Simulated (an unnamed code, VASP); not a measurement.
**Ti (linear Ti chain) in two plane-wave programs**

One calculation is typed for both programs; each brings its own data sets. How far apart do they land? The structure shown is the end of the unnamed-code relaxation below.

Calculated with the unnamed code; plane waves, with VASP 6.6.1 beside it; r2SCAN.

### 1. The structure

The cell holds 1 atom: 1 Ti. Its edges and angles: a = 7.500 Å, b = 7.500 Å, c = 2.755 Å, α = 90.0°, β = 90.0°, γ = 90.0°. Vacuum lies along a and b. The structure's axis is c.

### 2. The unnamed code: relaxation, r2SCAN

The unnamed code runs on its default PAW (the set named soft_2) files.

This run makes the geometry at which the two programs are then compared.

Contents of input.yaml:

```yaml
crystal:
  lattice:
    - [7.5, 0.0, 0.0]
    - [0.0, 7.5, 0.0]
    - [0.0, 0.0, 2.976]
  atoms:
    - { symbol: Ti, position: [0.5, 0.5, 0.0], spin: 2.0 }
magnetization:
  spin_polarized: true
kpoints:
  mp_grid: { grid: [1, 1, 27] }
scf:
  occupations: { method: fermi_dirac, width: 0.05 }
hamiltonian:
  xc: r2scan
relax:
  cell: { fix: [a, b, alpha, beta, gamma] }
  max_steps: 60
```

On the command line:

```sh
$ dft run input.yaml --threads 4 --pin off --max-ram 8192MiB --backend cpu --events-out ev --progress --plain --runs-dir out
```

Numbers of over 12 decimals in the logs are rounded to 6 here.

The program printed:

```text
Engine: dft, aarch64-unknown-linux-gnu
Pseudopotentials: kind: paw
Pseudopotential: Ti, paw, valence charge 12, recommended cutoff 500 eV (meta_gga), Ti.paw
Functional definition: r2SCAN
  parameter k0 = 0.174
  parameter k1 = 0.065
  parameter a1 = 4.9479
  exchange = r2scan_x(k0 = k0, k1 = k1, a1 = a1)
  correlation = r2scan_c
Crystal: 1 atoms, lattice volume = 167.400 Å³
Basis set: ecut = 500 eV, 4283 PW (Γ), exchange–correlation on 240×240×96 points (64 copies of the dense FFT grid, shifted against one another)
Bands: 11, of which v1, the nominal top of the filled ones, is band 6 counted from 1 (5 counted from 0)
Symmetry: 16 space group operations
Space group: P4/mmm (ITA 123), of the structure as read, at distance tolerance 5.5e-5 Å
Magnetic group: BNS 123.339 (UNI 999), of the structure as read, at distance tolerance 5.5e-5 Å
k-points: 14 of 27
Non-local potential: Ti, projectors of the file, l = 0: 3, l = 1: 2, l = 2: 3, l = 3: 1
PAW form: soft (Blöchl's): semilocal exchange-correlation on the pseudo side does not see the compensation charge
PAW frozen core: Ti, regenerated for the run's functional (the file was generated under x = pbe(κ = 0.804, μ = 0.219515), c = pbe(β = 0.066725))
PAW one-centre angular grid: Ti, 590 points (default); XC on 160 Gauss nodes
Initial density: superposition of atomic densities (neutral atoms: chi_scale 0, normalization atom)
Starting moments: Σ|m| = 2 μB on 1 of 1 site
Initial wavefunctions: pseudopotential atomic-orbital guess
Functional: x = r2scan, c = r2scan; τ floored in thin density (d = 2e-4 eV/Å³)
SCF iter   1: F=—  HF=-2500.041325 eV  |F-HF|=—  |Δ(HF+E_count)|=         —  Δρ=1.24e-2 (↑1.24e-2 ↓5.24e-3)  dr2=7.51e-1  dr2_τ=6.62e-3  dr2_m=5.99e-2  M=2.602 μB ∫|m|=2.602 μB  β_m=1.00  ethr=3.10e-3  ⟨swp⟩=5.4  Hψ=1860  notcnv=0
Mixer restart at iter 1: flushing history
preconditioner: auto → LDOS  [metal: Δε(μ)=0.031 eV  Ē_g=2.568 eV  σ=0.050 eV  W_gap=0.15  n_scr=12 (ndim 8)  ℏωp=5.7 eV  f_vac=0.556  D(μ)=4.44/eV (n_scr^D=22)]
spin=Collinear: LDOS preconditioning applied to the charge; magnetization (m = ρ↑ − ρ↓) channel mixes plain (no charge-response kernel on spin).
SCF iter   2: F=—  HF=-2500.193296 eV  |F-HF|=—  |Δ(HF+E_count)|=   1.52e-1  Δρ=5.69e-3 (↑5.69e-3 ↓4.45e-3)  dr2=3.60e-1  dr2_τ=8.92e-4  dr2_m=3.33e-3  M=2.748 μB ∫|m|=2.748 μB  β_m=1.00  ethr=3.10e-3  ⟨swp⟩=2.1  Hψ=660  notcnv=0  defer=3  κ⁻¹=1.0e0(r=1)
SCF iter   3: F=—  HF=-2500.428046 eV  |F-HF|=—  |Δ(HF+E_count)|=   2.35e-1  Δρ=8.47e-3 (↑8.47e-3 ↓2.33e-3)  dr2=7.57e-2  dr2_τ=1.59e-3  dr2_m=2.03e-2  M=2.897 μB ∫|m|=2.897 μB  β_m=1.00  ethr=3.00e-3  ⟨swp⟩=3.1  Hψ=607  notcnv=0  defer=2  κ⁻¹=1.2e-1(r=2)
SCF iter   4: F=—  HF=-2500.916886 eV  |F-HF|=—  |Δ(HF+E_count)|=         —  Δρ=1.19e-2 (↑1.19e-2 ↓3.22e-3)  dr2=1.04e-1  dr2_τ=2.76e-3  dr2_m=3.43e-2  M=2.895 μB ∫|m|=2.895 μB  β_m=1.00  ethr=6.31e-4  ⟨swp⟩=2.3  Hψ=715  notcnv=0  defer=6
Mixer restart at iter 4: flushing history
SCF iter   5: F=—  HF=-2500.743591 eV  |F-HF|=—  |Δ(HF+E_count)|=   1.73e-1  Δρ=1.94e-3 (↑1.94e-3 ↓1.50e-3)  dr2=1.75e-2  dr2_τ=1.79e-4  dr2_m=2.54e-4  M=2.936 μB ∫|m|=2.936 μB  β_m=1.00  ethr=4.17e-4  ⟨swp⟩=3.3  Hψ=764  notcnv=0  defer=6
SCF iter   6: F=—  HF=-2500.746074 eV  |F-HF|=—  |Δ(HF+E_count)|=   2.48e-3  Δρ=1.23e-3 (↑9.44e-4 ↓1.23e-3)  dr2=6.23e-3  dr2_τ=6.14e-5  dr2_m=1.74e-4  M=2.963 μB ∫|m|=2.963 μB  β_m=1.00  ethr=1.46e-4  ⟨swp⟩=2.0  Hψ=613  notcnv=0  defer=9  κ⁻¹=1.0e0(r=1)
SCF iter   7: F=—  HF=-2500.752266 eV  |F-HF|=—  |Δ(HF+E_count)|=   6.19e-3  Δρ=4.48e-4 (↑4.09e-4 ↓4.48e-4)  dr2=7.79e-4  dr2_τ=9.42e-6  dr2_m=5.31e-6  M=2.985 μB ∫|m|=2.985 μB  β_m=1.00  ethr=5.19e-5  ⟨swp⟩=2.6  Hψ=562  notcnv=0  defer=9  κ⁻¹=9.1e-2(r=2)
SCF iter   8: F=—  HF=-2500.755833 eV  |F-HF|=—  |Δ(HF+E_count)|=   3.57e-3  Δρ=3.13e-4 (↑2.70e-4 ↓3.13e-4)  dr2=3.44e-4  dr2_τ=4.78e-6  dr2_m=1.30e-5  M=2.980 μB ∫|m|=2.980 μB  β_m=1.00  ethr=6.49e-6  ⟨swp⟩=2.9  Hψ=514  notcnv=0  defer=10  κ⁻¹=7.6e-3(r=3)
[...]
Crystal: 1 atoms, lattice volume = 154.947 Å³
Basis set: ecut = 500 eV, 3907 PW (Γ), exchange–correlation on 240×240×96 points (64 copies of the dense FFT grid, shifted against one another)
[...]
preconditioner: auto → none  [insulator: Δε(μ)=0.200 eV  Ē_g=3.470 eV  σ=0.050 eV  W_gap=0.54  n_scr=12 (ndim 8)  ℏωp=6.0 eV  f_vac=0.580  D(μ)=1.27/eV (n_scr^D=8)  ε∞_Penn≈4.0]
[...]
SCF 3 converged in 9 iterations: F = -2500.827137 eV  dr2 = 1.06e-8
relax step   3: F+E_penalty+E_count = -2500.82713656 eV  Δ(F+E_penalty+E_count) = -3.146e-2 eV  max|allowed force component| = 0.000e0 eV/Å  Δτ_max = 0.0000 Å  P = -0.265 GPa  Ω = 154.947 Å³  energy of the carried Pulay correction = +1.101e-3 eV  fix = [a, b, alpha, beta, gamma]  reactions: a -0.383, b -0.383 GPa  (9 SCF iters, dr2 threshold 1.00e-7 eV, accepted)
Initial wavefunctions: pseudopotential atomic-orbital guess (no wavefunctions were taken with the density)
[...]
preconditioner: auto → none  [insulator: Δε(μ)=0.205 eV  Ē_g=3.477 eV  σ=0.050 eV  W_gap=0.60  n_scr=12 (ndim 8)  ℏωp=6.0 eV  f_vac=0.584  D(μ)=1.26/eV (n_scr^D=8)  ε∞_Penn≈3.9]
SCF iter   2: F=—  HF=-2500.826405 eV  |F-HF|=—  |Δ(HF+E_count)|=   1.63e-5  Δρ=2.55e-5 (↑2.55e-5 ↓2.52e-5)  dr2=3.97e-7  dr2_τ=1.83e-7  dr2_m=7.92e-8  M=3.040 μB ∫|m|=3.040 μB  β_m=1.00  ethr=2.12e-8  ⟨swp⟩=2.2  Hψ=524  notcnv=0  κ⁻¹=1.0e0(r=1)
SCF iter   3: F=—  HF=-2500.826415 eV  |F-HF|=—  |Δ(HF+E_count)|=   9.83e-6  Δρ=1.66e-5 (↑1.66e-5 ↓1.65e-5)  dr2=1.68e-7  dr2_τ=8.51e-8  dr2_m=1.12e-8  M=3.040 μB ∫|m|=3.040 μB  β_m=1.00  ethr=3.31e-9  ⟨swp⟩=2.5  Hψ=447  notcnv=0  κ⁻¹=3.0e-2(r=2)
SCF iter   4: F=—  HF=-2500.826423 eV  |F-HF|=—  |Δ(HF+E_count)|=   8.05e-6  Δρ=6.37e-6 (↑6.37e-6 ↓6.25e-6)  dr2=3.59e-8  dr2_τ=1.43e-8  dr2_m=6.69e-10  M=3.040 μB ∫|m|=3.040 μB  β_m=1.00  ethr=1.40e-9  ⟨swp⟩=2.2  Hψ=456  notcnv=0  κ⁻¹=3.8e-3(r=3)
SCF iter   5: F=—  HF=-2500.826424 eV  |F-HF|=—  |Δ(HF+E_count)|=   1.61e-6  Δρ=2.02e-6 (↑2.02e-6 ↓1.84e-6)  dr2=1.37e-8  dr2_τ=8.20e-10  dr2_m=2.91e-10  M=3.040 μB ∫|m|=3.040 μB  β_m=1.00  ethr=2.99e-10  ⟨swp⟩=2.2  Hψ=489  notcnv=0  κ⁻¹=2.9e-4(r=4)
SCF iter   6: F=—  HF=-2500.826425 eV  |F-HF|=—  |Δ(HF+E_count)|=   1.54e-7  Δρ=1.00e-6 (↑9.03e-7 ↓1.00e-6)  dr2=4.44e-9  dr2_τ=1.33e-10  dr2_m=1.01e-10  M=3.040 μB ∫|m|=3.040 μB  β_m=1.00  ethr=1.14e-10  ⟨swp⟩=2.8  Hψ=487  notcnv=0  κ⁻¹=1.1e-4(r=5)
SCF iter   7: F=—  HF=-2500.826425 eV  |F-HF|=—  |Δ(HF+E_count)|=   5.82e-8  Δρ=4.04e-7 (↑4.04e-7 ↓2.67e-7)  dr2=5.67e-10  dr2_τ=1.27e-11  dr2_m=2.13e-11  M=3.040 μB ∫|m|=3.040 μB  β_m=1.00  ethr=3.70e-11  ⟨swp⟩=2.5  Hψ=509  notcnv=0  κ⁻¹=2.5e-5(r=6)
SCF iter   8: F=—  HF=-2500.826425 eV  |F-HF|=—  |Δ(HF+E_count)|=   1.09e-8  Δρ=1.80e-7 (↑1.80e-7 ↓1.11e-7)  dr2=7.97e-11  dr2_τ=2.52e-12  dr2_m=1.00e-11  M=3.040 μB ∫|m|=3.040 μB  β_m=1.00  ethr=4.72e-12  ⟨swp⟩=2.9  Hψ=495  notcnv=0  κ⁻¹=5.8e-6(r=7)
SCF iter   9: F=—  HF=-2500.826425 eV  |F-HF|=—  |Δ(HF+E_count)|=   5.47e-9  Δρ=8.25e-8 (↑8.25e-8 ↓7.35e-8)  dr2=2.11e-11  dr2_τ=7.05e-13  dr2_m=7.31e-13  M=3.040 μB ∫|m|=3.040 μB  β_m=1.00  ethr=1.00e-12  ⟨swp⟩=2.9  Hψ=526  notcnv=0  κ⁻¹=1.7e-6(r=8)
SCF iter  10: F=—  HF=-2500.826425 eV  |F-HF|=—  |Δ(HF+E_count)|=   1.59e-9  Δρ=4.67e-8 (↑4.13e-8 ↓4.67e-8)  dr2=4.75e-12  dr2_τ=1.39e-13  dr2_m=3.95e-13  M=3.040 μB ∫|m|=3.040 μB  β_m=1.00  ethr=1.00e-12  ⟨swp⟩=3.3  Hψ=469  notcnv=0  κ⁻¹=1.8e-5(r=8)
SCF iter  11: F=-2500.826425 eV  HF=-2500.826425 eV  |F-HF|=1.70e-9  |Δ(HF+E_count)|=   6.49e-9  Δρ=2.44e-8 (↑2.44e-8 ↓2.20e-8)  dr2=1.34e-12  dr2_τ=2.59e-14  dr2_m=2.59e-13  M=3.040 μB ∫|m|=3.040 μB  ethr=1.00e-12  ⟨swp⟩=3.9  Hψ=1224  notcnv=0
SCF 4 converged in 11 iterations: F = -2500.826425 eV  dr2 = 1.34e-12
relax step   4: F+E_penalty+E_count = -2500.82642457 eV  Δ(F+E_penalty+E_count) = +7.120e-4 eV  max|allowed force component| = 0.000e0 eV/Å  Δτ_max = 0.0000 Å  P = -0.270 GPa  Ω = 154.947 Å³  fix = [a, b, alpha, beta, gamma]  reactions: a -0.385, b -0.385 GPa  stress off target by 3.91e-2 GPa on what of the cell is left free  SCF on the basis re-selected at this cell (its energy is not comparable with the rows above)  (11 SCF iters)
basis re-selected at this cell: Δ(F+E_penalty+E_count) = +7.120e-4 eV, ΔP = -0.005 GPa vs the last step (what re-selecting the basis moved, of the pressure what is left beyond the Pulay correction that the steps carried, after the strain that the cell walked since its last selection, with what the two solves' SCF thresholds leave and, on support functions, any second-order correction that the steps lacked; it is no measure of the basis error at this ecutwfc). This SCF's stress stands 3.91e-2 GPa from its target on what of the cell is left free (relax.cell.stress_tol is 5.00e-2 GPa) and its largest allowed force component is 0.00e0 eV/Å (relax.f_tol is 1.00e-2 eV/Å): [rest of the remark cut]
SCF converged after 11 iterations
Stability not checked: this state was not tested for a lower state beside it, because the mixer in use, unlike msr1, does not test its closes by its own steps (another_mixer; see scf.mixing.algorithm and scf.lower_state_search)
Magnetization: 3.0396 μB (7.5198 up, 4.4802 down)
Absolute magnetization: 3.0397 μB (∫|ρ↑−ρ↓|, with the PAW one-centre terms)
Spin contamination: 0.0085 ħ² per cell (⟨S²⟩ above its minimum at these occupations)
Per-site moments (μB) at R_I (Å): [(2.075910, 1.136277)]
Free energy (F): -2500.826425 eV
Harris-Foulkes:  -2500.826425 eV  (|F-HF|=1.70e-9)
Internal energy: -2500.816006 eV  (E = F + TS)
E sigma→0 (E₀):  -2500.821215 eV
Entropy (-TS):   -0.010418 eV (-10.418 meV/atom)
Fermi energy:    -1.419496 eV
--- Per-component energies (eV) ---
  E_band       = -342.616716
  E_kinetic    = 271.250866
  E_local      = -2309.958487  (includes V_loc(G=0)·N_el)
  E_nonlocal   = 14.807339
  E_hartree    = 993.015013
  E_xc         = -89.239374
  E_vxc        = -128.998379  (∫ρ·V_xc dr)
  E_paw        = -1060.639282  (= ΣΔE_a)
  E_vpaw       = -185.941989  (= ΣTr[D̂ρ^β])
  E_aug_tail   = 0.000096  (compensation charges beyond the density's cutoff)
  E_vtau       = 10.193759  (kinetic-family band-sum trace: ∫τ·v_τ [+ j·A + Jᵃ·Aᵃ] dr)
  E_ewald      = -319.798720
  E_core_change = -0.253457  (= ΣΔE_core)
  E_smearing   = -0.010418  (= −TS)
  E_closure    = -0.000000  (closes the sum)
  Σ components = -2500.826425   (vs F -2500.826425, Δ=0.00e0)
--- Forces (eV/Å), atoms counted from 1 ---
  atom   1  Ti     0.00000000    -0.00000000     0.00000000
  max |Σ_I F_I| component: 6.31e-29 eV/Å
--- Stress (GPa, compression-positive) ---
       -0.385003       0.000000       0.000000
        0.000000      -0.385003       0.000000
        0.000000       0.000000      -0.039148
  P = ⅓ Tr σ = -0.2697 GPa (-2.697 kbar)
--- Relaxed structure (3 steps of the walk, 3 accepted, 1 SCFs on fresh bases) ---
  F+E_penalty+E_count = -2500.82642457 eV   max|allowed force component| = 0.000e0 eV/Å   (the final SCF, on the basis selected at the relaxed cell)
  cell:  # Å, volume = 154.9468 Å³
    - [7.5, 0.0, 0.0]
    - [0.0, 7.5, 0.0]
    - [0.0, 0.0, 2.754610]
  atoms:
    - { symbol: Ti, position: [0.5, 0.5, 0.0] }
```

Wall time 14 s (4 threads of Arm Neoverse V2, shared host).

### 3. VASP: single point, r2SCAN

The same cell, functional, mesh and smearing now go to VASP, with its own data sets.

Lines of VASP's logs that name or quote its potential files are left out.

Contents of INCAR:

```
SYSTEM = Ti
PREC = Accurate
ENCUT = 550
EDIFF = 1E-06
NELM = 200
ISMEAR = -1
SIGMA = 0.05
LREAL = .FALSE.
ALGO = Normal
METAGGA = R2SCAN
LASPH = .TRUE.
NBANDS = 14
ISPIN = 2
MAGMOM = 2.08
LMAXMIX = 4
LORBIT = 11
LWAVE = .FALSE.
LCHARG = .FALSE.
ISIF = 2
GGA_COMPAT = .FALSE.
LMIXTAU = .TRUE.
```

Contents of POSCAR:

```
Ti
1.0
    7.5000000000      0.0000000000      0.0000000000
    0.0000000000      7.5000000000      0.0000000000
    0.0000000000      0.0000000000      2.7546100363
Ti
1
Direct
    0.5000000000      0.5000000000      0.0000000000
```

Contents of KPOINTS:

```
Automatic mesh
0
Gamma
1 1 27
0 0 0
```

Potentials, in the order of the species: Ti_sv (PBE family, release 64).

On the command line:

```sh
$ mpirun -np 1 vasp_std
```

The program printed:

```text
[banner, memory and clock lines left out]
running    1 mpi-ranks, on    1 nodes
 distrk:  each k-point on    1 cores,    1 groups
 distr:  one band on    1 cores,    1 groups

 POSCAR found type information on POSCAR Ti
 POSCAR found :  1 types and       1 ions
|                                                                             |
|               ----> ADVICE to this user running VASP <----                  |
|                                                                             |
|     You enforced a specific xc type in the INCAR file but a different       |
|     [... a line on the potential file left out ...]
|     I HOPE YOU KNOW WHAT YOU ARE DOING!                                     |
|                                                                             |

 LDA part: xc-table for (None), standard interpolation
 POSCAR, INCAR and KPOINTS ok, starting setup
 FFT: planning ... GRIDC
 FFT: planning ... GRID_SOFT
 FFT: planning ... GRID
 WAVECAR not read
 entering main loop
       N       E                     dE             d eps       ncg     rms          rms(c)
DAV:   1     0.490062886082E+02    0.49006E+02   -0.62933E+03   984   0.656E+02
DAV:   2    -0.330860559543E+01   -0.52315E+02   -0.48671E+02   992   0.166E+02
DAV:   3    -0.117888041685E+02   -0.84802E+01   -0.79636E+01  1326   0.508E+01
DAV:   4    -0.123910524543E+02   -0.60225E+00   -0.59947E+00   916   0.119E+01
DAV:   5    -0.124175858487E+02   -0.26533E-01   -0.26506E-01  1126   0.216E+00    0.701E+00
DAV:   6    -0.108084280131E+02    0.16092E+01   -0.63190E+00  1108   0.242E+01    0.504E+00
DAV:   7    -0.959832966825E+01    0.12101E+01   -0.55131E-01   860   0.688E+00    0.100E+00
DAV:   8    -0.915981107602E+01    0.43852E+00   -0.21838E-01   838   0.354E+00    0.733E-01
DAV:   9    -0.919875644847E+01   -0.38945E-01   -0.11114E-01   856   0.280E+00    0.758E-01
DAV:  10    -0.923642613552E+01   -0.37670E-01   -0.62233E-02   858   0.197E+00    0.105E+00
DAV:  11    -0.909976341278E+01    0.13666E+00   -0.81750E-02  1024   0.132E+00    0.749E-01
DAV:  12    -0.931302008777E+01   -0.21326E+00   -0.11044E-01   924   0.277E+00    0.757E-01
DAV:  13    -0.927047715367E+01    0.42543E-01   -0.38692E-02   830   0.153E+00    0.455E-01
DAV:  14    -0.924216132428E+01    0.28316E-01   -0.75331E-03   784   0.799E-01    0.378E-01
[...]
DAV:  37    -0.921249493269E+01    0.26557E-03   -0.25219E-04   790   0.815E-02    0.668E-03
DAV:  38    -0.921240529703E+01    0.89636E-04   -0.16567E-04   790   0.578E-02    0.628E-03
DAV:  39    -0.921242550076E+01   -0.20204E-04   -0.75757E-05   868   0.431E-02    0.473E-03
DAV:  40    -0.921243768048E+01   -0.12180E-04   -0.52593E-06   764   0.106E-02    0.403E-03
DAV:  41    -0.921242845151E+01    0.92290E-05   -0.55707E-06   768   0.874E-03    0.360E-03
DAV:  42    -0.921243756510E+01   -0.91136E-05   -0.10626E-05   840   0.142E-02    0.458E-03
DAV:  43    -0.921244175874E+01   -0.41936E-05   -0.26565E-06   746   0.764E-03    0.466E-03
DAV:  44    -0.921244190729E+01   -0.14855E-06   -0.16773E-07   882   0.169E-03
   1 F= -.92124419E+01 E0= -.92001926E+01  d E =-.244987E-01  mag=     3.0472
```

(Part 1 of 2 ends here.)

[Lines on the potential files, build, host, timing and source positions are cut from VASP's logs without a mark.]

[Logs are printed without paths, hosts, clocks, repeated set-up lines and the standing remarks that a program may print on its own settings, such as how far it seeks lower states.]

[Hosts, paths, dates, database ids (printed as entryN), source tags and the programs' standing remarks are cut or masked in the printed files.]

[VASP runs that did not converge can be left out without a line of their own.]
